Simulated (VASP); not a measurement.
Computed with revPBE GGA, VASP's PBE PAW potentials (set 64) (plane waves; VASP).

The input files of a VASP run:

INCAR:
```
! general
SYSTEM  = Pd
PREC    = Accurate
ENCUT   = 520   ! plane-wave cut-off (eV)
LREAL   = .FALSE.
LASPH   = .TRUE.
ICHARG  = 11

! electronic loop
EDIFF   = 1E-7
NELM    = 100   ! most electronic steps
ALGO    = Normal
LMAXMIX = 4

! smearing
ISMEAR  = 0   ! Gaussian
SIGMA   = 0.05   ! width (eV)

! functional
GGA     = RE   ! revPBE

! output
LWAVE   = .FALSE.
LCHARG  = .FALSE.
LORBIT  = 11   ! lm-projected
```

POSCAR:
```
Pd
1.9843680
  0.0000000000   1.0000002325   1.0000002325
  1.0000002325   0.0000000000   1.0000002325
  1.0000002325   1.0000002325   0.0000000000
Pd
1
Cartesian
  0.0000000000   0.0000000000   0.0000000000
```

**KPOINTS**
```
k-points along high-symmetry lines
15
Line-mode
Reciprocal
  0.000000   0.000000   0.000000 ! GAMMA
  0.500000   0.000000   0.500000 ! X

  0.500000   0.000000   0.500000 ! X
  0.625000   0.250000   0.625000 ! U

  0.375000   0.375000   0.750000 ! K
  0.000000   0.000000   0.000000 ! GAMMA

  0.000000   0.000000   0.000000 ! GAMMA
  0.500000   0.500000   0.500000 ! L

  0.500000   0.500000   0.500000 ! L
  0.500000   0.250000   0.750000 ! W

  0.500000   0.250000   0.750000 ! W
  0.500000   0.000000   0.500000 ! X
```

POTCAR, in this order: Pd (PBE.64 set). Program: vasp_std. Read from the step before: CHGCAR.

The resulting files:

OSZICAR:
```
       N       E                     dE             d eps       ncg     rms          rms(c)
DAV:   1     0.415888080146E+02    0.41589E+02   -0.53158E+03  1620   0.103E+03
DAV:   2    -0.461127429930E+01   -0.46200E+02   -0.44659E+02  1725   0.196E+02
DAV:   3    -0.498708292302E+01   -0.37581E+00   -0.37409E+00  1891   0.206E+01
DAV:   4    -0.498922165240E+01   -0.21387E-02   -0.21373E-02  1966   0.136E+00
DAV:   5    -0.498924690122E+01   -0.25249E-04   -0.25249E-04  1968   0.121E-01
DAV:   6    -0.498924730657E+01   -0.40535E-06   -0.40449E-06  2084   0.121E-02
DAV:   7    -0.498924731101E+01   -0.44383E-08   -0.42002E-08  1896   0.945E-04
   1 F= -.49892473E+01 E0= -.49871646E+01  d E =-.416539E-02
```

**OUTCAR**
```
 val. band max:        9.0954788635   @ k =   0.5536   0.1071   0.5536

 cond. band min:       9.1189613930   @ k =   0.5446   0.0893   0.5446



 k-point     1 :       0.0000    0.0000    0.0000
  band No.  band energies     occupation
      1       2.2476      2.00000
      2       6.3378      2.00000
      3       6.3378      2.00000
      4       6.3378      2.00000
      5       7.7975      2.00000
      6       7.7975      2.00000
      7      26.0609      0.00000
      8      30.5345      0.00000
      9      30.5345      0.00000

 k-point     2 :       0.0357    0.0000    0.0357
  band No.  band energies     occupation
      1       2.3068      2.00000
      2       6.3067      2.00000
      3       6.3635      2.00000
      4       6.3635      2.00000
      5       7.7656      2.00000
      6       7.8099      2.00000
      7      26.1196      0.00000
      8      30.2809      0.00000
      9      30.4863      0.00000

 k-point     3 :       0.0714    0.0000    0.0714
  band No.  band energies     occupation
      1       2.4821      2.00000
      2       6.2160      2.00000
      3       6.4402      2.00000
      4       6.4402      2.00000
      5       7.6735      2.00000
      6       7.8464      2.00000
      7      26.2909      0.00000
      8      29.7056      0.00000
      9      30.3148      0.00000

 k-point     4 :       0.1071    0.0000    0.1071
  band No.  band energies     occupation
      1       2.7658      2.00000
      2       6.0729      2.00000
      3       6.5667      2.00000
      4       6.5667      2.00000
      5       7.5335      2.00000
      6       7.9055      2.00000
      7      26.5608      0.00000
      8      29.0625      0.00000
      9      29.9531      0.00000

 k-point     5 :       0.1429    0.0000    0.1429
  band No.  band energies     occupation
      1       3.1422      2.00000
      2       5.8883      2.00000
      3       6.7409      2.00000
      4       6.7409      2.00000
...
```

The density is held fixed in this step, so its total energy and stress have no physical meaning. Pd is a metal: the "val. band max" and "cond. band min" are only the sampled levels nearest the Fermi level on either side, and their spacing is not a band gap. The run is not spin-polarised.

The compound is Pd in the fcc structure. It was relaxed first, which changed the volume by +6 %.
